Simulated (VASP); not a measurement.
Output of a VASP run:

**OUTCAR**
```
 ion  position               nearest neighbor table
   1  0.390  0.610  0.750-   4 2.82   3 3.15   3 3.15   3 3.15   3 3.15   2 3.47   2 3.47
   2  0.610  0.390  0.250-   3 2.82   4 3.15   4 3.15   4 3.15   4 3.15   1 3.47   1 3.47
   3  0.841  0.159  0.250-   2 2.82   1 3.15   1 3.15   1 3.15   1 3.15
   4  0.159  0.841  0.750-   1 2.82   2 3.15   2 3.15   2 3.15   2 3.15
  LATTYP: Found a base centered orthorhombic cell.
 ALAT       =     4.3220408838
 B/A-ratio  =     2.8200243636
 C/A-ratio  =     1.0247548812
 Subroutine PRICEL returns:
 Original cell was already a primitive cell.
 Subroutine GETGRP returns: Found  8 space group operations
The static configuration has the point symmetry C_2h.
 The point group associated with its full space group is D_2h.
The dynamic configuration has the point symmetry C_2h.
 Subroutine INISYM returns: Found  8 space group operations
 Subroutine IBZKPT returns following result:
 Found     27 irreducible k-points:

 Following reciprocal coordinates:
            Coordinates               Weight
  0.000000  0.000000  0.000000      1.000000
  0.200000  0.000000  0.000000      4.000000
  0.400000  0.000000  0.000000      4.000000
  0.200000  0.200000  0.000000      2.000000
  0.400000  0.200000  0.000000      4.000000
 -0.400000  0.200000  0.000000      4.000000
 -0.200000  0.200000  0.000000      2.000000
  0.400000  0.400000  0.000000      2.000000
 -0.400000  0.400000  0.000000      2.000000
  0.000000  0.000000  0.200000      2.000000
  0.200000  0.000000  0.200000      8.000000
  0.400000  0.000000  0.200000      8.000000
  0.200000  0.200000  0.200000      4.000000
  0.400000  0.200000  0.200000      8.000000
 -0.400000  0.200000  0.200000      8.000000
 -0.200000  0.200000  0.200000      4.000000
  0.400000  0.400000  0.200000      4.000000
 -0.400000  0.400000  0.200000      4.000000
  0.000000  0.000000  0.400000      2.000000
  0.200000  0.000000  0.400000      8.000000
  0.400000  0.000000  0.400000      8.000000
  0.200000  0.200000  0.400000      4.000000
  0.400000  0.200000  0.400000      8.000000
 -0.400000  0.200000  0.400000      8.000000
 -0.200000  0.200000  0.400000      4.000000
  0.400000  0.400000  0.400000      4.000000
 -0.400000  0.400000  0.400000      4.000000
   k-points           NKPTS =     27   k-points in BZ     NKDIM =     27   number of bands    NBANDS=     24
   number of dos      NEDOS =    301   number of ions     NIONS =      4
   total plane-waves  NPLWV =  52920
   dimension x,y,z NGX =    42 NGY =   42 NGZ =   30
   dimension x,y,z NGXF=    84 NGYF=   84 NGZF=   60
   ions per type =               2   2
   PREC   = accura    normal or accurate (medium, high low for compatibility)
   ISTART =      0    job   : 0-new  1-cont  2-samecut
   ICHARG =      2    charge: 1-file 2-atom 10-const
   ISPIN  =      1    spin polarized calculation?
   LNONCOLLINEAR =      F non collinear calculations
   LSORBIT =      F    spin-orbit coupling
   INIWAV =      1    electr: 0-lowe 1-rand  2-diag
   ENCUT  =  400.0 eV  29.40 Ry    5.42 a.u.  10.54 10.54  7.22*2*pi/ulx,y,z
   NELM   =    100;   NELMIN=  2; NELMDL= -5     # of ELM steps
   EDIFF  = 0.1E-05   stopping-criterion for ELM
   LREAL  =      F    real-space projection
   NLSPLINE    = F    spline interpolate recip. space projectors
   LMAXMIX     =    4 max onsite mixed and CHGCAR
   VOSKOWN=      0    Vosko Wilk Nusair interpolation
   EDIFFG = -.2E-01   stopping-criterion for IOM
   NSW    =     60    number of steps for IOM
   NBLOCK =      1;   KBLOCK =     60    inner block; outer block
   IBRION =      2    ionic relax: 0-MD 1-quasi-New 2-CG
   NFREE  =      1    steps in history (QN), initial steepest desc. (CG)
   ISIF   =      3    stress and relaxation
   ISYM   =      2    0-nonsym 1-usesym 2-fastsym
   TEIN   =    0.0    initial temperature
   TEBEG  =    0.0;   TEEND  =   0.0 temperature during run
   SMASS  =  -3.00    Nose mass-parameter (am)
   PSTRESS=    0.0 pullay stress
   NELECT =      40.0000    total number of electrons
...
```

OSZICAR:
```
       N       E                     dE             d eps       ncg     rms          rms(c)
DAV:   1     0.297340701601E+03    0.29734E+03   -0.16940E+04  1296   0.162E+03
DAV:   2    -0.238578534003E+02   -0.32120E+03   -0.31682E+03  1360   0.406E+02
DAV:   3    -0.684638735512E+02   -0.44606E+02   -0.44137E+02  1736   0.161E+02
DAV:   4    -0.699976874292E+02   -0.15338E+01   -0.15329E+01  1448   0.352E+01
DAV:   5    -0.700663742386E+02   -0.68687E-01   -0.68683E-01  1976   0.640E+00    0.626E+00
DAV:   6    -0.643911556073E+02    0.56752E+01   -0.38506E+00  1816   0.284E+01    0.462E+00
DAV:   7    -0.602725512161E+02    0.41186E+01   -0.11328E+00  1312   0.974E+00    0.156E+00
DAV:   8    -0.610231034261E+02   -0.75055E+00   -0.79611E-01  1376   0.594E+00    0.128E+00
DAV:   9    -0.609944869108E+02    0.28617E-01   -0.15975E-01  1448   0.296E+00    0.908E-01
DAV:  10    -0.608208592964E+02    0.17363E+00   -0.10993E-01  1544   0.269E+00    0.488E-01
DAV:  11    -0.610608064401E+02   -0.23995E+00   -0.18764E-01  1424   0.393E+00    0.212E-01
DAV:  12    -0.610571722161E+02    0.36342E-02   -0.42701E-02  1440   0.152E+00    0.368E-01
DAV:  13    -0.610657688303E+02   -0.85966E-02   -0.26066E-03  1712   0.427E-01    0.303E-01
DAV:  14    -0.610673081935E+02   -0.15394E-02   -0.43115E-04  1784   0.185E-01    0.258E-01
DAV:  15    -0.610744259909E+02   -0.71178E-02   -0.43349E-03  1536   0.643E-01    0.171E-01
DAV:  16    -0.610788704776E+02   -0.44445E-02   -0.66377E-03  1320   0.612E-01    0.489E-02
DAV:  17    -0.610795072221E+02   -0.63674E-03   -0.87495E-04  1848   0.213E-01    0.100E-01
DAV:  18    -0.610798558031E+02   -0.34858E-03   -0.15535E-04  1560   0.142E-01    0.735E-02
DAV:  19    -0.610799371751E+02   -0.81372E-04   -0.17906E-04  1704   0.123E-01    0.390E-02
DAV:  20    -0.610799473465E+02   -0.10171E-04   -0.33676E-05  1352   0.487E-02    0.246E-02
DAV:  21    -0.610799476989E+02   -0.35233E-06   -0.51730E-05  1576   0.621E-02    0.695E-03
DAV:  22    -0.610799632659E+02   -0.15567E-04   -0.81208E-06  1344   0.246E-02    0.703E-03
DAV:  23    -0.610799643077E+02   -0.10418E-05   -0.23618E-07   992   0.461E-03    0.630E-03
DAV:  24    -0.610799637915E+02    0.51623E-06   -0.48354E-08   696   0.298E-03
   1 F= -.61079964E+02 E0= -.61079964E+02  d E =-.610800E+02
```

### OUTCAR
```
------------------------ aborting loop because EDIFF is reached ----------------------------------------
  FORCE on cell =-STRESS in cart. coord.  units (eV):
  Direction    XX          YY          ZZ          XY          YZ          ZX
  --------------------------------------------------------------------------------------
  Total       -0.0295674      0.0739016      0.0216487      0.0000000     -0.0000000      0.0000000
  in kB       -0.4060829      1.0149743      0.2973253      0.0000000     -0.0000000      0.0000000
  external PRESSURE =       0.3020722 kB  Pullay stress =       0.0000000 kB
  volume of cell :      116.66
      direct lattice vectors                 reciprocal lattice vectors
     2.161020442 -6.094130296  0.000000000     0.231372175 -0.082046162  0.000000000
     2.161020442  6.094130296  0.000000000     0.231372175  0.082046162  0.000000000
     0.000000000  0.000000000  4.429032492     0.000000000  0.000000000  0.225782945
 POSITION                                       TOTAL-FORCE (eV/Angst)
 -----------------------------------------------------------------------------------
      2.16102      1.33645      3.32177         0.000000      0.016751      0.000000
      2.16102     -1.33645      1.10726         0.000000     -0.016751     -0.000000
      2.16102     -4.15796      1.10726         0.000000      0.012181     -0.000000
      2.16102      4.15796      3.32177         0.000000     -0.012181     -0.000000
 -----------------------------------------------------------------------------------
    total drift:                                0.000000     -0.000000      0.000000
  FREE ENERGIE OF THE ION-ELECTRON SYSTEM (eV)
  ---------------------------------------------------
  free  energy   TOTEN  =       -61.0799637915 eV

  energy  without entropy=      -61.0799637915  energy(sigma->0) =      -61.07996379

 reached required accuracy - stopping structural energy minimisation
```
(Selected blocks of OUTCAR.)

### POSCAR
```
InCl
1
    2.1610204419    -6.0941302964     0.0000000000
    2.1610204419     6.0941302964    -0.0000000000
    0.0000000000     0.0000000000     4.4290324923
In Cl
2 2
Direct
  0.3903491378   0.6096508622   0.7500000000
  0.6096508622   0.3903491378   0.2500000000
  0.8411443908   0.1588556092   0.2500000000
  0.1588556092   0.8411443908   0.7500000000
```

Reconstruct the remaining input files.

One answer among several that fit: the input of the run itself, r2SCAN meta-GGA, plane waves, VASP's PBE PAW potentials (set 64).

KPOINTS:
```
Automatic mesh
0
Gamma
5 5 5
0 0 0
```

**INCAR**
```
SYSTEM = InCl
PREC = Accurate; ENCUT = 400; LREAL = .FALSE.
LASPH = .TRUE.
EDIFF = 1E-6; NELM = 100; ALGO = Normal
LMAXMIX = 4; LMIXTAU = .TRUE.
ISMEAR = 0; SIGMA = 0.05
METAGGA = R2SCAN
IBRION = 2; NSW = 60; ISIF = 3
EDIFFG = -0.02
LWAVE = .FALSE.; LCHARG = .FALSE.
```

POTCAR, in this order: In_d Cl (PBE.64 set). Program: vasp_std.

The structure comes from a computed database's InCl entry (Cmcm); how it stands against other phases isn't given here. It was relaxed first. The start is the result of an earlier pass.
